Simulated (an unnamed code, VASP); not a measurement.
# Si14C13 (Si_C): VASP beside the unnamed code, part 2 of 2

One calculation is typed for both programs; each brings its own data sets. How far apart do they land? Of the first pair: The structure shown is the start of the unnamed-code relaxation below; VASP solves that cell, so the two are compared at the walk's first step.

VASP 6.6.1 and the unnamed code.

So far. Step 3 (VASP: single point, r2SCAN, start cell, pair 1): The run ends at a pressure of 2.56 GPa, with forces up to 11 eV/Å.

## 4. Comparison

Known differences besides the potentials themselves: VASP starts from the moments at which the unnamed code ended; VASP keeps PBE cores, the unnamed code makes them for the functional; fixed occupations in the unnamed code, narrow Gaussian smearing in VASP; the cutoff is 500 eV in the unnamed code and 580 eV in VASP (PREC = Accurate, projectors in real space). Total energies have different zeros and are not compared.

Forces on 7 of the 54 atoms, those with the largest forces and the largest differences (eV/Å; atoms numbered as in POSCAR):

| atom | unnamed code x, y, z | VASP x, y, z |
| --- | --- | --- |
| Si6 | 0.242, 1.622, -1.277 | 0.240, 1.615, -1.272 |
| Si14 | -4.981, -6.130, -5.238 | -4.944, -6.089, -5.202 |
| Si16 | 5.888, 5.672, -6.621 | 5.836, 5.627, -6.572 |
| Si18 | 5.567, -6.085, 5.288 | 5.533, -6.050, 5.257 |
| Si24 | -6.385, 6.799, 5.949 | -6.338, 6.755, 5.900 |
| C33 | -1.716, -0.731, 0.614 | -1.711, -0.730, 0.611 |
| C35 | 0.923, -0.975, -1.860 | 0.922, -0.970, -1.854 |

The forces differ by 12 meV/Å r.m.s., which is 0.7 % of the r.m.s. force of 1.780 eV/Å (both taken over all components). Moments aren't recorded for both runs of this pair, so they may hold unlike magnetic states. The cell carries a charge of +2 e against a uniform background, so its pressure also hangs on how the neutralising background is counted, and in a defect's cell a gap may be the spacing between its levels.

## 5. The unnamed code: relaxation, r2SCAN

This run makes the geometry at which the two programs are then compared.

The structure compared here is the end of the unnamed-code relaxation.

This is the run of step 2 again, met here at its other cell.

## 6. VASP: single point, r2SCAN, relaxed atoms in a fixed cell, pair 2

The same cell, functional and mesh now go to VASP, with its own data sets.

Contents of INCAR:

```
SYSTEM = Si14C13
PREC = Accurate
ENCUT = 580
EDIFF = 1E-06
NELM = 200
ISMEAR = 0
SIGMA = 0.01
LREAL = Auto
ALGO = Normal
METAGGA = R2SCAN
LASPH = .TRUE.
NELECT = 214
NBANDS = 144
ISPIN = 2
MAGMOM = 0 0.01 0 0.01 0.01 -0 0 -0 -0 0.01 0.01 -0 0.01 0.02 0.24 0.02 -0 0.02 -0 0 -0 -0 -0 0.02 -0 -0 -0 0 0.01 0.01 0 0.01 0.05 0.06 0 0.06 0 0.01 0.05 0.06 0.05 0.05 0.06 0.05 0.01 0 0.06 0 0.06 0.05 0.01 0 0.01 0
LORBIT = 11
LWAVE = .FALSE.
LCHARG = .FALSE.
ISIF = 2
ISYM = 0
NUPDOWN = 2
GGA_COMPAT = .FALSE.
LMIXTAU = .TRUE.
KPAR = 4
```

Contents of POSCAR:

```
Si14C13
1.0
    0.0000000000      6.5348422400      6.5348422400
    6.5348422400      0.0000000000      6.5348422400
    6.5348422400      6.5348422400      0.0000000000
Si C
28 26
Direct
    0.9998608226      0.9991517576      0.0000401651
    0.0009251650      0.0002286676      0.3328599236
    0.9997893362      0.9990910874      0.6679554316
    0.0009395836      0.3319789832      0.0011189261
    0.0005908573      0.3322082502      0.3330668470
    0.9986041462      0.3309612403      0.6685520154
    0.9997983520      0.6670599697      0.9999776944
    0.9986257571      0.6676743899      0.3318259769
    0.9986202322      0.6677457960      0.6686130412
    0.3326805810      0.0002286676      0.0011045075
    0.3329145025      0.9998793051      0.3330938450
    0.3316468418      0.9979013410      0.6685636525
    0.3328875044      0.3322082502      0.0007701998
    0.3200102659      0.3192895632      0.3201896084
    0.4165959221      0.4159999615      0.4167752647
    0.3203600290      0.3196570640      0.7061827660
    0.3316466343      0.6676743899      0.9988050996
    0.3203276375      0.7054099695      0.3205069800
    0.3317143063      0.6675501780      0.6684204132
    0.6677760891      0.9990910874      0.9999686788
    0.6683843100      0.9979013410      0.3318261844
    0.6684534660      0.9978987734      0.6686328086
    0.6683726729      0.3309612403      0.9987834887
    0.7060034235      0.3196570640      0.3205393715
    0.6682526894      0.3310200845      0.6684320319
    0.6684336986      0.6677457960      0.9987995747
    0.6682410707      0.6675501780      0.3318936488
    0.6667852850      0.6660680421      0.6669646276
    0.0834573004      0.0827641763      0.0836366429
    0.0835255850      0.0828247700      0.4170452574
    0.0833070343      0.0826195652      0.7504726485
    0.0835220565      0.4161699033      0.0837013991
    0.0781324884      0.4172330374      0.4181185751
    0.0778533114      0.4172740266      0.7535162918
    0.0833126972      0.7495928645      0.0834920398
    0.0778681749      0.7526345216      0.4181497313
    0.0833375519      0.7495341443      0.7504145074
    0.4168659148      0.0828247700      0.0837049275
    0.4179448854      0.0774107179      0.4181242279
    0.4179836552      0.0771411487      0.7535152650
    0.4179392325      0.4172330374      0.0783118309
    0.4178446326      0.4171403726      0.7535235516
    0.4179703888      0.7526345216      0.0780475174
    0.4178358510      0.7526492228      0.4180151935
    0.4170547990      0.7492446602      0.7501470671
    0.7502933060      0.0826195652      0.0834863768
    0.7533359224      0.0771411487      0.4181629977
    0.7502330645      0.0826441961      0.7504124070
    0.7533369493      0.4172740266      0.0780326540
    0.7533442090      0.4171403726      0.4180239751
    0.7499605450      0.4163519414      0.7501398874
    0.7502351650      0.7495341443      0.0835168945
    0.7499677246      0.7492446602      0.4172341415
    0.7500187134      0.7492981687      0.7501980559
```

Contents of KPOINTS:

```
Points of the shifted mesh
8
Reciprocal
 0.2500000000  0.2500000000  0.2500000000 1
 0.2500000000  0.2500000000  0.7500000000 1
 0.2500000000  0.7500000000  0.2500000000 1
 0.2500000000  0.7500000000  0.7500000000 1
 0.7500000000  0.2500000000  0.2500000000 1
 0.7500000000  0.2500000000  0.7500000000 1
 0.7500000000  0.7500000000  0.2500000000 1
 0.7500000000  0.7500000000  0.7500000000 1
```

PAW data sets: Si and C (PBE family, release 64).

On the command line:

```sh
$ mpirun -np 8 vasp_std
```

Numbers of over 12 decimals in the logs are rounded to 6 here.

What it wrote:

```text
[banner, memory and clock lines left out]
running    8 mpi-ranks, on    1 nodes
[...]
[... a notice as in an earlier step ...]

 [... a notice as in an earlier step ...]

 LDA part: xc-table for (None), standard interpolation
 POSCAR, INCAR and KPOINTS ok, starting setup
[...]
entering main loop
       N       E                     dE             d eps       ncg     rms          rms(c)
DAV:   1     0.581443135458E+03    0.58144E+03   -0.10756E+05  4608   0.151E+03
DAV:   2    -0.529201925326E+03   -0.11106E+04   -0.10520E+04  5616   0.254E+02
DAV:   3    -0.608131418551E+03   -0.78929E+02   -0.77951E+02  5512   0.630E+01
DAV:   4    -0.609908678209E+03   -0.17773E+01   -0.17692E+01  5584   0.104E+01
DAV:   5    -0.609952638151E+03   -0.43960E-01   -0.43909E-01  5488   0.157E+00BRMIX: very serious problems
 the old and the new charge density differ
 old charge density:   216.00000 new  214.00000
BRMIX: very serious problems
 the old and the new charge density differ
 old charge density:   216.00000 new  214.00000
BRMIX: very serious problems
 the old and the new charge density differ
 old charge density:   216.00000 new  214.00000
BRMIX: very serious problems
 the old and the new charge density differ
 old charge density:   216.00000 new  214.00000
    0.478E+01
DAV:   6    -0.552102537597E+03    0.57850E+02   -0.14197E+02  5312   0.237E+01    0.277E+01
DAV:   7    -0.526249893951E+03    0.25853E+02   -0.10410E+01  5248   0.840E+00    0.115E+01
DAV:   8    -0.529670967601E+03   -0.34211E+01   -0.12630E+01  5288   0.879E+00    0.679E+00
DAV:   9    -0.531598664371E+03   -0.19277E+01   -0.19172E+00  5112   0.423E+00    0.306E+00
[...]
DAV:  18    -0.533104726261E+03   -0.13233E-04   -0.88443E-06  4944   0.977E-03    0.362E-03
DAV:  19    -0.533104725020E+03    0.12410E-05   -0.78608E-07  2704   0.326E-03    0.202E-03
DAV:  20    -0.533104725145E+03   -0.12467E-06   -0.29980E-07  2688   0.206E-03
   1 F= -.53310473E+03 E0= -.53310473E+03  d E =-.120477E-21  mag=     2.0000
```

OUTCAR, selected parts (step 6):

```text
  FREE ENERGIE OF THE ION-ELECTRON SYSTEM (eV)
  ---------------------------------------------------
  free  energy   TOTEN  =      -533.1047251448 eV

  energy  without entropy=     -533.1047251448  energy(sigma->0) =     -533.10472514

 magnetization (x)
# of ion       s       p       d       tot
------------------------------------------
    1       -0.000   0.001   0.000   0.001
    2       -0.001   0.012   0.000   0.010
    3       -0.000   0.001   0.000   0.001
    4       -0.001   0.012   0.000   0.010
    5       -0.000   0.013   0.000   0.012
    6       -0.001  -0.002   0.000  -0.002
    7       -0.000   0.001   0.000   0.001
    8       -0.001  -0.002   0.000  -0.002
    9       -0.001  -0.002   0.000  -0.003
   10       -0.001   0.012   0.000   0.010
   11       -0.000   0.013   0.000   0.012
   12       -0.001  -0.001   0.000  -0.002
   13       -0.000   0.013   0.000   0.012
[...]
--------------------------------------------------
tot          0.042   1.126   0.000   1.168
```

The run ends at a pressure of -1.12 GPa, with forces up to 0.053 eV/Å.

## 7. Differences

What differs besides the data sets and the points named for the pairs above, as far as they apply: site moments are counted in spheres of each program's own size. Total energies have different zeros and are not compared.

The two programs side by side:

| quantity | unnamed code | VASP | difference |
| --- | --- | --- | --- |
| total moment, fixed by the input (μB) | 2.00 | 2.00 | 0.00 |
| moment on Si15 (μB) | 0.24 | 0.29 | -0.04 |
| moment on C40 (μB) | 0.06 | 0.06 | +0.01 |
| moment on C49 (μB) | 0.06 | 0.06 | +0.01 |
| moment on C47 (μB) | 0.06 | 0.06 | +0.01 |
| moment on C43 (μB) | 0.06 | 0.06 | +0.01 |
| moment on C34 (μB) | 0.06 | 0.06 | +0.01 |
| moment on C36 (μB) | 0.06 | 0.06 | +0.01 |
| moment on C39 (μB) | 0.06 | 0.05 | 0.00 |

The largest component of a force difference here is 23 meV/Å. The cell carries a charge of +2 e against a uniform background, so its pressure also hangs on how the neutralising background is counted, and in a defect's cell a gap may be the spacing between its levels.

## 8. What came out

| Quantity | Value |
| --- | --- |
| r.m.s. force difference (single point, r2SCAN, start cell, pair 1) | 0.68 % of the r.m.s. force |
| difference in moment on Si15 (single point, r2SCAN, relaxed atoms in a fixed cell, pair 2) | -0.044 μB |

What this shows: The r.m.s. force difference is 0.68 % of the r.m.s. force (single point, r2SCAN, start cell, pair 1), within the 3 % picked in this series as the mark of a large difference. Such differences can come from data sets, numerical settings and the points named under the comparisons, not from the functional's error against experiment.

[Lines on the potential files, build, host, timing and source positions are cut from VASP's logs without a mark.]

[Logs are printed without paths, hosts, clocks, repeated set-up lines and the standing remarks that a program may print on its own settings, such as how far it seeks lower states.]

[Hosts, paths, dates, database ids (printed as entryN), source tags and the programs' standing remarks are cut or masked in the printed files.]

[VASP runs that did not converge can be left out without a line of their own.]
